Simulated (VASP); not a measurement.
Data:

```
CELL_PARAMETERS angstrom
      1.64500    -2.84922     0.00000
      1.64500     2.84922     0.00000
      0.00000     0.00000    12.93000
ATOMIC_POSITIONS crystal
  Mo 0.33333 0.66667 0.25000
  Mo 0.66667 0.33333 0.75000
  Se 0.33333 0.66667 0.87900
  Se 0.66667 0.33333 0.37900
  Se 0.66667 0.33333 0.12100
  Se 0.33333 0.66667 0.62100
```

Method: PBEsol GGA, VASP's PBE PAW potentials (set 64) (plane waves; VASP 6.6.1). Numerical set-up: 300 eV cut-off, 5×5×1 Γ-centred mesh, Fermi-Dirac smearing of 0.010 eV, potentials Mo_sv Se.

At this cut-off the stress carries a Pulay error, which pulls relaxed volumes low.

### Question
Give the stress tensor in GPa (positive for a compressed cell).

### Answer

```
-1.66   0.00   0.00
 0.00  -1.66   0.00
 0.00   0.00  -0.58
```
The pressure is its mean diagonal, -1.30 GPa.

The structure is a typed MoSe2 crystal (P6_3/mmc). The cell was not relaxed at this level. The k-mesh is coarse (spacing up to 0.49 per Å, 2π included), so the numbers may not be converged in it.
